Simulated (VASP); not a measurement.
OSZICAR of a VASP run on Cu3Au (L1_2):

### OSZICAR
```
       N       E                     dE             d eps       ncg     rms          rms(c)
DAV:   1     0.359006083692E+03    0.35901E+03   -0.20609E+04  1868   0.267E+03
DAV:   2     0.201850248265E+02   -0.33882E+03   -0.32914E+03  1834   0.444E+02
DAV:   3    -0.158395188268E+02   -0.36025E+02   -0.34461E+02  2440   0.182E+02
DAV:   4    -0.170175996796E+02   -0.11781E+01   -0.11579E+01  2590   0.352E+01
DAV:   5    -0.170371046095E+02   -0.19505E-01   -0.19409E-01  2652   0.313E+00    0.143E+01
DAV:   6    -0.158333109049E+02    0.12038E+01   -0.28519E+01  2136   0.119E+02    0.784E+00
DAV:   7    -0.145240852395E+02    0.13092E+01   -0.73122E+00  2220   0.891E+01    0.411E+00
DAV:   8    -0.145426281750E+02   -0.18543E-01   -0.52569E-01  2238   0.705E+00    0.296E+00
DAV:   9    -0.145596165596E+02   -0.16988E-01   -0.38150E-01  2800   0.149E+01    0.218E+00
DAV:  10    -0.145167843369E+02    0.42832E-01   -0.20662E-01  2958   0.127E+01    0.182E-01
DAV:  11    -0.145180415688E+02   -0.12572E-02   -0.19732E-02  2598   0.167E+00    0.244E-01
DAV:  12    -0.145178714094E+02    0.17016E-03   -0.37727E-04  2830   0.269E-01    0.104E-01
DAV:  13    -0.145178068604E+02    0.64549E-04   -0.25874E-04  2574   0.160E-01    0.268E-02
DAV:  14    -0.145178062629E+02    0.59745E-06   -0.20815E-05  2224   0.457E-02    0.151E-02
DAV:  15    -0.145178061730E+02    0.89893E-07   -0.10798E-06  2658   0.179E-02    0.551E-03
DAV:  16    -0.145178061270E+02    0.46010E-07   -0.12952E-07  1200   0.649E-03
   1 F= -.14517806E+02 E0= -.14517909E+02  d E =0.309394E-03
```

### Question
Which electronic solver shows in the log?

### Answer
It is blocked Davidson (ALGO = Normal, or the opening steps of other solvers). The INCAR had ALGO = Normal.

### Question
Can the final energy be trusted as converged?

### Answer
The calculation finished and met its thresholds. It stopped with EDIFF = 1E-7, NELM = 100 (PBE GGA, plane waves, VASP's PBE PAW potentials (set 64)).

The compound is Cu3Au in the L1_2 structure. This cell is one point of a volume scan, at 1.06 of the reference volume.
